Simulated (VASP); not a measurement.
# MgSe (001), 8 units: relaxation and electronic structure

Aim: model MgSe (001), 8 units by a slab and find how far its highest filled level lies below the vacuum.

Program: VASP 6.6.1. Level of theory: PBE; plane waves and PAW (Mg, Se). Results are calculated unless marked as measured.

### Step 1. Starting point

The cell holds 16 atoms: 8 Mg and 8 Se. Cell: a = 3.861 Å, b = 3.861 Å, c = 37.110 Å, α = 90.0°, β = 90.0°, γ = 90.0°. It derives from MgSe (rocksalt MgSe). Vacuum lies along c.

Structure file:

```xyz
16
Lattice="3.8608 0.0000 0.0000 0.0000 3.8608 0.0000 0.0000 0.0000 37.1100" Properties=species:S:1:pos:R:3
Mg    1.9304    1.9304    9.0000
Mg    0.0000    0.0000   11.7300
Mg    1.9304    1.9304   14.4600
Mg    0.0000    0.0000   17.1900
Mg    1.9304    1.9304   19.9200
Mg    0.0000    0.0000   22.6500
Mg    1.9304    1.9304   25.3800
Mg    0.0000    0.0000   28.1100
Se    0.0000    0.0000    9.0000
Se    1.9304    1.9304   11.7300
Se    0.0000    0.0000   14.4600
Se    1.9304    1.9304   17.1900
Se    0.0000    0.0000   19.9200
Se    1.9304    1.9304   22.6500
Se    0.0000    0.0000   25.3800
Se    1.9304    1.9304   28.1100
```

### Step 2. Relaxing the slab

All atoms relax at the fixed cell.

The input, INCAR:

```
SYSTEM = MgSe
PREC = Normal
ENCUT = 300
EDIFF = 1E-05
NELM = 120
ISMEAR = 0
SIGMA = 0.05
LREAL = Auto
ALGO = Fast
GGA = PE
NBANDS = 48
LORBIT = 11
LWAVE = .FALSE.
LCHARG = .FALSE.
KPAR = 4
LASPH = .TRUE.
IBRION = 2
NSW = 40
ISIF = 2
EDIFFG = -0.03
POTIM = 0.4
MAXMIX = 40
IDIPOL = 3
LDIPOL = .TRUE.
DIPOL = 0.5 0.5 0.5
```

The input, POSCAR:

```
MgSe
1.0
    3.8608030300      0.0000000000      0.0000000000
    0.0000000000      3.8608030300      0.0000000000
    0.0000000000      0.0000000000     37.1100000000
Mg Se
8 8
Direct
    0.5000000000      0.5000000000      0.2425222312
    0.0000000000      0.0000000000      0.3160873080
    0.5000000000      0.5000000000      0.3896523848
    0.0000000000      0.0000000000      0.4632174616
    0.5000000000      0.5000000000      0.5367825384
    0.0000000000      0.0000000000      0.6103476152
    0.5000000000      0.5000000000      0.6839126920
    0.0000000000      0.0000000000      0.7574777688
    0.0000000000      0.0000000000      0.2425222312
    0.5000000000      0.5000000000      0.3160873080
    0.0000000000      0.0000000000      0.3896523848
    0.5000000000      0.5000000000      0.4632174616
    0.0000000000      0.0000000000      0.5367825384
    0.5000000000      0.5000000000      0.6103476152
    0.0000000000      0.0000000000      0.6839126920
    0.5000000000      0.5000000000      0.7574777688
```

The input, KPOINTS:

```
Automatic mesh
0
Gamma
8 8 1
0 0 0
```

PAW data sets: Mg and Se (PBE family, release 64).

Started as:

```
mpirun -np 4 vasp_std
```

Output:

```text
[banner, memory and clock lines left out]
running    4 mpi-ranks, on    1 nodes
 distrk:  each k-point on    1 cores,    4 groups
 distr:  one band on    1 cores,    1 groups

 POSCAR found type information on POSCAR MgSe
 POSCAR found :  2 types and      16 ions
 LDA part: xc-table for (Slater+PW92), standard interpolation
 POSCAR, INCAR and KPOINTS ok, starting setup
 FFT: planning ... GRIDC
 FFT: planning ... GRID_SOFT
 FFT: planning ... GRID
 WAVECAR not read
 entering main loop
       N       E                     dE             d eps       ncg     rms          rms(c)
DAV:   1     0.285554190317E+03    0.28555E+03   -0.16300E+04  1456   0.663E+02
DAV:   2    -0.222463040496E+02   -0.30780E+03   -0.29420E+03  2008   0.153E+02
DAV:   3    -0.608553211586E+02   -0.38609E+02   -0.38284E+02  1824   0.570E+01
DAV:   4    -0.620333635003E+02   -0.11780E+01   -0.11761E+01  1800   0.116E+01
DAV:   5    -0.620627680835E+02   -0.29405E-01   -0.29398E-01  1792   0.173E+00    0.859E+00
RMM:   6    -0.595958163455E+02    0.24670E+01   -0.33434E+00  1440   0.439E+00    0.529E+00
RMM:   7    -0.592078694035E+02    0.38795E+00   -0.36879E+00  1440   0.456E+00    0.238E+00
RMM:   8    -0.591925758395E+02    0.15294E-01   -0.51051E-01  1440   0.197E+00    0.879E-01
RMM:   9    -0.591702065582E+02    0.22369E-01   -0.66124E-02  1440   0.727E-01    0.168E-01
RMM:  10    -0.591730819350E+02   -0.28754E-02   -0.21774E-02  1448   0.359E-01    0.245E-01
RMM:  11    -0.591714492383E+02    0.16327E-02   -0.38173E-03  1440   0.181E-01    0.345E-02
RMM:  12    -0.591719322521E+02   -0.48301E-03   -0.17671E-03  1440   0.113E-01    0.338E-02
RMM:  13    -0.591721705252E+02   -0.23827E-03   -0.29863E-04  1480   0.467E-02    0.247E-02
RMM:  14    -0.591724888265E+02   -0.31830E-03   -0.70540E-05  1240   0.255E-02    0.228E-02
RMM:  15    -0.591726715955E+02   -0.18277E-03   -0.12868E-04  1418   0.265E-02    0.685E-03
RMM:  16    -0.591727475983E+02   -0.76003E-04   -0.20296E-05  1042   0.115E-02    0.312E-03
RMM:  17    -0.591727748898E+02   -0.27291E-04   -0.49759E-06   853   0.501E-03    0.225E-03
RMM:  18    -0.591727845171E+02   -0.96273E-05   -0.18226E-06   683   0.334E-03
   1 F= -.59172785E+02 E0= -.59172785E+02  d E =-.591728E+02
 curvature:   0.00 expect dE= 0.000E+00 dE for cont linesearch  0.000E+00
 trial: gam= 0.00000 g(F)=  0.472E-01 g(S)=  0.000E+00 ort = 0.000E+00 (trialstep = 0.100E+01)
 search vector abs. value=  0.472E-01
 bond charge predicted
       N       E                     dE             d eps       ncg     rms          rms(c)
DAV:   1    -0.592129545444E+02   -0.40180E-01   -0.83417E-01  1672   0.269E+00    0.293E-01
RMM:   2    -0.592134071319E+02   -0.45259E-03   -0.41458E-02  1440   0.591E-01    0.147E-01
RMM:   3    -0.592144292968E+02   -0.10222E-02   -0.51485E-03  1441   0.236E-01    0.988E-02
RMM:   4    -0.592154084377E+02   -0.97914E-03   -0.25387E-03  1440   0.129E-01    0.606E-02
RMM:   5    -0.592155257322E+02   -0.11729E-03   -0.39380E-04  1441   0.601E-02    0.225E-02
RMM:   6    -0.592155462044E+02   -0.20472E-04   -0.13433E-04  1343   0.305E-02    0.894E-03
RMM:   7    -0.592155595352E+02   -0.13331E-04   -0.27133E-05  1095   0.161E-02    0.798E-03
RMM:   8    -0.592155567001E+02    0.28351E-05   -0.84738E-06   976   0.835E-03
   2 F= -.59215557E+02 E0= -.59215557E+02  d E =-.427722E-01
[... from here on, the cycles between the ionic steps are left out ...]
   3 F= -.59290096E+02 E0= -.59290096E+02  d E =-.117311E+00
   4 F= -.59296795E+02 E0= -.59296795E+02  d E =-.124010E+00
   5 F= -.59316462E+02 E0= -.59316462E+02  d E =-.196674E-01
   6 F= -.59324936E+02 E0= -.59324936E+02  d E =-.281408E-01
   7 F= -.59332143E+02 E0= -.59332143E+02  d E =-.720758E-02
   8 F= -.59336039E+02 E0= -.59336039E+02  d E =-.111038E-01
   9 F= -.59338496E+02 E0= -.59338496E+02  d E =-.245676E-02
  10 F= -.59339189E+02 E0= -.59339189E+02  d E =-.314995E-02
  11 F= -.59340957E+02 E0= -.59340957E+02  d E =-.176809E-02
  12 F= -.59341620E+02 E0= -.59341620E+02  d E =-.243116E-02
  13 F= -.59341914E+02 E0= -.59341914E+02  d E =-.272425E-02
  14 F= -.59343306E+02 E0= -.59343306E+02  d E =-.139289E-02
  15 F= -.59343562E+02 E0= -.59343562E+02  d E =-.164890E-02
  16 F= -.59343831E+02 E0= -.59343831E+02  d E =-.191712E-02
  17 F= -.59345624E+02 E0= -.59345624E+02  d E =-.179298E-02
  18 F= -.59347400E+02 E0= -.59347400E+02  d E =-.356971E-02
  19 F= -.59347451E+02 E0= -.59347451E+02  d E =-.362006E-02
 curvature: -14.12 expect dE=-0.282E-02 dE for cont linesearch -0.105E-04
 trial: gam= 0.50049 g(F)=  0.200E-03 g(S)=  0.000E+00 ort = 0.399E-04 (trialstep = 0.429E+01)
 search vector abs. value=  0.777E-03
 bond charge predicted
       N       E                     dE             d eps       ncg     rms          rms(c)
DAV:   1    -0.593471907462E+02    0.25488E-03   -0.19132E-01  1616   0.135E+00    0.148E-01
RMM:   2    -0.593479067024E+02   -0.71596E-03   -0.90158E-03  1440   0.309E-01    0.446E-02
RMM:   3    -0.593479681854E+02   -0.61483E-04   -0.89695E-04  1443   0.111E-01    0.336E-02
RMM:   4    -0.593480630803E+02   -0.94895E-04   -0.25045E-04  1467   0.521E-02    0.468E-02
RMM:   5    -0.593480573266E+02    0.57537E-05   -0.33986E-05  1117   0.225E-02
  20 F= -.59348057E+02 E0= -.59348057E+02  d E =-.606643E-03
 trial-energy change:   -0.000607  1 .order   -0.000580   -0.000944   -0.000216
 step:   5.5646(harm=  5.5646)  dis= 0.01165  next Energy=   -59.348063 (dE=-0.612E-03)
 reached required accuracy - stopping structural energy minimisation
```

It took 2 min on 4 MPI ranks of Intel Xeon 6975P-C (Granite Rapids), shared host; peak memory 1.1 GiB.

Lines that name or quote the potential files are left out of all logs, and their timing lines are given in words.

Parts of OUTCAR (step 2):

```text
ion  position               nearest neighbor table
   1  0.500  0.500  0.243-  10 2.73   9 2.73   9 2.73   9 2.73   9 2.73
   2  0.000  0.000  0.316-   9 2.73  11 2.73  10 2.73  10 2.73  10 2.73  10 2.73
   3  0.500  0.500  0.390-  10 2.73  12 2.73  11 2.73  11 2.73  11 2.73  11 2.73
   4  0.000  0.000  0.463-  13 2.73  11 2.73  12 2.73  12 2.73  12 2.73  12 2.73
   5  0.500  0.500  0.537-  12 2.73  14 2.73  13 2.73  13 2.73  13 2.73  13 2.73
   6  0.000  0.000  0.610-  13 2.73  15 2.73  14 2.73  14 2.73  14 2.73  14 2.73
   7  0.500  0.500  0.684-  14 2.73  16 2.73  15 2.73  15 2.73  15 2.73  15 2.73
   8  0.000  0.000  0.757-  15 2.73  16 2.73  16 2.73  16 2.73  16 2.73
   9  0.000  0.000  0.243-   2 2.73   1 2.73   1 2.73   1 2.73   1 2.73
  10  0.500  0.500  0.316-   1 2.73   3 2.73   2 2.73   2 2.73   2 2.73   2 2.73
  11  0.000  0.000  0.390-   2 2.73   4 2.73   3 2.73   3 2.73   3 2.73   3 2.73
  12  0.500  0.500  0.463-   5 2.73   3 2.73   4 2.73   4 2.73   4 2.73   4 2.73
  13  0.000  0.000  0.537-   4 2.73   6 2.73   5 2.73   5 2.73   5 2.73   5 2.73
  14  0.500  0.500  0.610-   5 2.73   7 2.73   6 2.73   6 2.73   6 2.73   6 2.73
  15  0.000  0.000  0.684-   6 2.73   8 2.73   7 2.73   7 2.73   7 2.73   7 2.73
  16  0.500  0.500  0.757-   7 2.73   8 2.73   8 2.73   8 2.73   8 2.73

  LATTYP: Found a simple tetragonal cell.
 ALAT       =     3.8608030300
 C/A-ratio  =     9.6119899699

 Subroutine GETGRP returns: Found 16 space group operations
 (whereof  8 operations were pure point group operations)

The static configuration has the point symmetry C_4v.
 The point group associated with its full space group is D_4h.

 Found     15 irreducible k-points:

   k-points           NKPTS =     15   k-points in BZ     NKDIM =     15   number of bands    NBANDS=     48

   dimension x,y,z NGX =    16 NGY =   16 NGZ =  160
   dimension x,y,z NGXF=    32 NGYF=   32 NGZF=  320

   ENCUT  =  300.0 eV  22.05 Ry    4.70 a.u.   5.45  5.45 52.41*2*pi/ulx,y,z

   NELECT =      64.0000    total number of electrons

 k-points in reciprocal lattice and weights: Automatic mesh
   0.00000000  0.00000000  0.00000000       0.016
   0.12500000  0.00000000  0.00000000       0.062
   0.25000000  0.00000000  0.00000000       0.062
   0.37500000  0.00000000  0.00000000       0.062
   0.50000000  0.00000000  0.00000000       0.031
   0.12500000  0.12500000  0.00000000       0.062
   0.25000000  0.12500000  0.00000000       0.125
   0.37500000  0.12500000  0.00000000       0.125
   0.50000000  0.12500000  0.00000000       0.062
[...]
0.50000000  0.37500000  0.00000000       0.062
   0.50000000  0.50000000  0.00000000       0.016

 dipolmoment           0.000000      0.000000     -0.000000 electrons x Angstroem

 average (electrostatic) potential at core
       1 -41.7558       2 -41.5081       3 -41.4813       4 -41.4918       5 -41.4918
       6 -41.4813       7 -41.5081       8 -41.7558       9 -57.0612      10 -57.2599
      11 -57.0948      12 -57.1418      13 -57.1418      14 -57.0948      15 -57.2599
      16 -57.0612

 E-fermi :  -0.0458

 k-point     1 :       0.0000    0.0000    0.0000
  band No.  band energies     occupation
    ...
     28      -0.5075      2.00000
     29      -0.5075      2.00000
     30      -0.4769      2.00000
     31      -0.3139      2.00000
     32      -0.3139      2.00000
     33       1.6925      0.00000
     34       1.8944      0.00000
     35       2.1785      0.00000
     36       2.1974      0.00000
     37       2.8063      0.00000
    ...

 k-point     2 :       0.1250    0.0000    0.0000
  band No.  band energies     occupation
    ...
     28      -0.7140      2.00000
     29      -0.4921      2.00000
     30      -0.4820      2.00000
     31      -0.3702      2.00000
     32      -0.3149      2.00000
     33       2.1903      0.00000
     34       2.4408      0.00000
     35       2.6675      0.00000
     36       2.7748      0.00000
     37       3.1887      0.00000
    ...

 k-point     3 :       0.2500    0.0000    0.0000
  band No.  band energies     occupation
    ...
     28      -0.6629      2.00000
     29      -0.6463      2.00000
     30      -0.6373      2.00000
     31      -0.4779      2.00000
     32      -0.3510      2.00000
     33       2.9303      0.00000
     34       3.1303      0.00000
     35       3.3256      0.00000
     36       3.4664      0.00000
     37       3.7851      0.00000
    ...

  Total       -0.2386708     -0.2386708      0.2068296      0.0000000      0.0000000      0.0000000
  in kB       -0.6912954     -0.6912954      0.5990693      0.0000000      0.0000000      0.0000000
  external PRESSURE =      -0.2611738 kB  Pullay stress =       0.0000000 kB

  energy-cutoff  :      300.00
  volume of cell :      553.15
      direct lattice vectors                 reciprocal lattice vectors
     3.860803030  0.000000000  0.000000000     0.259013473  0.000000000  0.000000000
     0.000000000  3.860803030  0.000000000     0.000000000  0.259013473  0.000000000
     0.000000000  0.000000000 37.110000000     0.000000000  0.000000000  0.026946915

 POSITION                                       TOTAL-FORCE (eV/Angst)
 -----------------------------------------------------------------------------------
      1.93040      1.93040      9.05077        -0.000000      0.000000     -0.002118
      0.00000      0.00000     11.54286        -0.000000      0.000000      0.009884
      1.93040      1.93040     14.44845        -0.000000      0.000000      0.001760
      3.86080      3.86080     17.14935        -0.000000      0.000000      0.002838
      1.93040      1.93040     19.96065        -0.000000     -0.000000     -0.002838
      0.00000      3.86080     22.66155        -0.000000      0.000000     -0.001760
      1.93040      1.93040     25.56714        -0.000000      0.000000     -0.009884
      0.00000      0.00000     28.05923        -0.000000     -0.000000      0.002118
      3.86080      0.00000      8.77792        -0.000000      0.000000     -0.015429
      1.93040      1.93040     11.68334        -0.000000      0.000000      0.005498
      3.86080      0.00000     14.38878         0.000000      0.000000     -0.003063
      1.93040      1.93040     17.18521        -0.000000     -0.000000     -0.007775
      0.00000      0.00000     19.92479         0.000000      0.000000      0.007775
      1.93040      1.93040     22.72122        -0.000000     -0.000000      0.003063
      3.86080      0.00000     25.42666        -0.000000     -0.000000     -0.005498
      1.93040      1.93040     28.33208        -0.000000      0.000000      0.015429
 -----------------------------------------------------------------------------------
    total drift:                                0.000000      0.000000     -0.000000

  FREE ENERGIE OF THE ION-ELECTRON SYSTEM (eV)
  ---------------------------------------------------
  free  energy   TOTEN  =       -59.3480573266 eV

  energy  without entropy=      -59.3480573266  energy(sigma->0) =      -59.34805733

 reached required accuracy - stopping structural energy minimisation

 vacuum level on the upper side and lower side of the slab         4.566         4.566

 total charge
# of ion       s       p       d       tot
------------------------------------------
    1        0.145   0.113   0.029   0.287
    2        0.142   0.118   0.032   0.292
    3        0.141   0.119   0.033   0.293
    4        0.141   0.119   0.032   0.292
    5        0.141   0.119   0.032   0.292
    6        0.141   0.119   0.033   0.293
    7        0.142   0.118   0.032   0.292
    8        0.145   0.113   0.029   0.287
    9        1.438   2.450   0.009   3.897
   10        1.435   2.503   0.013   3.950
   11        1.435   2.489   0.011   3.935
   12        1.435   2.496   0.012   3.942
   13        1.435   2.496   0.012   3.942
   14        1.435   2.489   0.011   3.935
   15        1.435   2.503   0.013   3.950
   16        1.438   2.450   0.009   3.897
--------------------------------------------------
tot         12.622  20.813   0.340  33.775

[... 3 further parts left out ...]
```

The gap is read on the k-mesh alone, so it is an upper bound where the band edges lie off the mesh. The run keeps the 16 symmetry operations of its start, so it cannot find a distortion of lower symmetry.

The steps of the relaxation:

| step | energy less that of the first step (eV) | largest force (eV/Å) |
| --- | --- | --- |
| 1 | 0.0000 | 0.5696 |
| 2 | -0.0428 | 0.4528 |
| 3 | -0.1173 | 0.2689 |
| 4 | -0.1240 | 0.3203 |
| 5 | -0.1437 | 0.2223 |
| 6 | -0.1522 | 0.1285 |
| 7 | -0.1594 | 0.0835 |
| 8 | -0.1633 | 0.0733 |
| 9 | -0.1657 | 0.0481 |
| 10 | -0.1664 | 0.0603 |
| 11 | -0.1682 | 0.0338 |
| 12 | -0.1688 | 0.0393 |
| 13 | -0.1691 | 0.0496 |
| 14 | -0.1705 | 0.0386 |
| 15 | -0.1708 | 0.0506 |
| 16 | -0.1710 | 0.0756 |
| 17 | -0.1728 | 0.0490 |
| 18 | -0.1746 | 0.0510 |
| 19 | -0.1747 | 0.0313 |
| 20 | -0.1753 | 0.0154 |

The atoms that moved most (Å):

| atom | dx | dy | dz | length |
| --- | --- | --- | --- | --- |
| Se9 | 0.000 | 0.000 | -0.222 | 0.222 |
| Se16 | 0.000 | 0.000 | 0.222 | 0.222 |
| Mg2 | 0.000 | 0.000 | -0.187 | 0.187 |
| Mg7 | 0.000 | 0.000 | 0.187 | 0.187 |
| Se14 | 0.000 | 0.000 | 0.071 | 0.071 |
| Se11 | 0.000 | 0.000 | -0.071 | 0.071 |
| Mg8 | 0.000 | 0.000 | -0.051 | 0.051 |
| Mg1 | 0.000 | 0.000 | 0.051 | 0.051 |

Final coordinates:

```
Mg Se
1.0
     3.86080    0.00000    0.00000
     0.00000    3.86080    0.00000
     0.00000    0.00000   37.11000
Mg Se
8 8
Direct
  0.50000 0.50000 0.24389
  0.00000 0.00000 0.31104
  0.50000 0.50000 0.38934
  0.00000 0.00000 0.46212
  0.50000 0.50000 0.53788
  0.00000 0.00000 0.61066
  0.50000 0.50000 0.68896
  0.00000 0.00000 0.75611
  0.00000 0.00000 0.23654
  0.50000 0.50000 0.31483
  0.00000 0.00000 0.38773
  0.50000 0.50000 0.46309
  0.00000 0.00000 0.53691
  0.50000 0.50000 0.61227
  0.00000 0.00000 0.68517
  0.50000 0.50000 0.76346
```

This step gave:

| Property | Result |
| --- | --- |
| electronic cycles | 137 |
| electrons | 64 |
| free energy (TOTEN) | -59.3481 eV |
| Fermi energy | -0.0458 eV |
| labelled metallic, from the levels on this mesh | no |
| dipole moment | 0, 0, 0 e·Å |
| gap on the k-mesh | 1.813 eV |
| least direct gap on the k-mesh | 2.006 eV |

The run ended after 20 ionic steps, 0.175 eV below its first step, once the forces on the free atoms met EDIFFG = -0.03.

Only the dipole across the slab is computed (IDIPOL = 3); zeros along the plane are no results.

(Part 1 of 3 ends here.)

[Lines on the potential files, build, host, timing and source positions are cut from VASP's logs without a mark.]

[Logs are printed without paths, hosts, clocks, repeated set-up lines and the standing remarks that a program may print on its own settings, such as how far it seeks lower states.]

[Hosts, paths, dates, database ids (printed as entryN), source tags and the programs' standing remarks are cut or masked in the printed files.]

[In band tables of VASP the shares of atoms and orbitals are scaled to a sum of 1 inside the atoms' spheres.]

[Runs that stopped without an error message from VASP are left out.]
